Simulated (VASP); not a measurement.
Method: PBEsol GGA, VASP's PBE PAW potentials (set 64) (plane waves; VASP).

Input for VASP

### POSCAR
```
Y
1
    1.5477944363    -2.6808616098     0.0000000000
    1.5477944363     2.6808616098     0.0000000000
   -0.0000000000     0.0000000000     5.0291194028
Y
2
Direct
  0.3333330000   0.6666670000   0.2500000000
  0.6666670000   0.3333330000   0.7500000000
```

### KPOINTS
```
Automatic mesh
0
Gamma
14 14 7
0 0 0
```

**INCAR**
```
! general
SYSTEM   =  Y
PREC     =  Accurate
ENCUT    =  500   ! plane-wave cut-off (eV)
LREAL    =  F   ! projection in real space or not
LASPH    =  T

! electronic loop
EDIFF    =  1E-6   ! SCF stop (eV)
NELM     =  100
ALGO     =  Normal
LMAXMIX  =  4   ! l cut-off of mixed one-centre charges

! smearing
ISMEAR   =  1   ! Methfessel-Paxton
SIGMA    =  0.1

! functional
GGA      =  PS   ! PBEsol

! ions
IBRION   =  2
NSW      =  40
ISIF     =  3   ! ions, shape and volume
EDIFFG   =  -0.02
PSTRESS  =  450   ! kbar

! output
LWAVE    =  F
LCHARG   =  F
```

POTCAR, in this order: Y_sv (PBE.64 set). Program: vasp_std.

Energy and stress use the plane-wave basis of the starting cell.

Problem. Estimate the energy per atom (σ→0), volume per atom, band gap (on the k-mesh).

Solution. 
```
Item                                                         Value
------------------------  ----------------------------------------
energy per atom (σ→0)                               -5.577 eV/atom
band gap (on the k-mesh)  none (metal, semimetal or under 0.01 eV)
volume per atom                                      18.70 Å³/atom
```

### OSZICAR
```
...
DAV:   1    -0.111593332404E+02    0.30006E-01   -0.17670E-01  3195   0.342E+00    0.577E-01
DAV:   2    -0.111555836230E+02    0.37496E-02   -0.83955E-03  3377   0.715E-01    0.250E-01
DAV:   3    -0.111545306190E+02    0.10530E-02   -0.48562E-03  4493   0.454E-01    0.159E-01
DAV:   4    -0.111546430416E+02   -0.11242E-03   -0.17637E-04  3076   0.109E-01    0.798E-02
DAV:   5    -0.111546953718E+02   -0.52330E-04   -0.30078E-04  4533   0.880E-02    0.174E-02
DAV:   6    -0.111546935511E+02    0.18207E-05   -0.91637E-06  3002   0.257E-02    0.343E-03
DAV:   7    -0.111546934011E+02    0.15000E-06   -0.35435E-07  1566   0.382E-03
   8 F= -.65121997E+00 E0= -.65083756E+00  d E =-.395890E-03
```

The compound is Y in the hcp structure. This run relaxes it under an external pressure of 45 GPa. Symmetry was kept, so distortions that lower it aren't found.
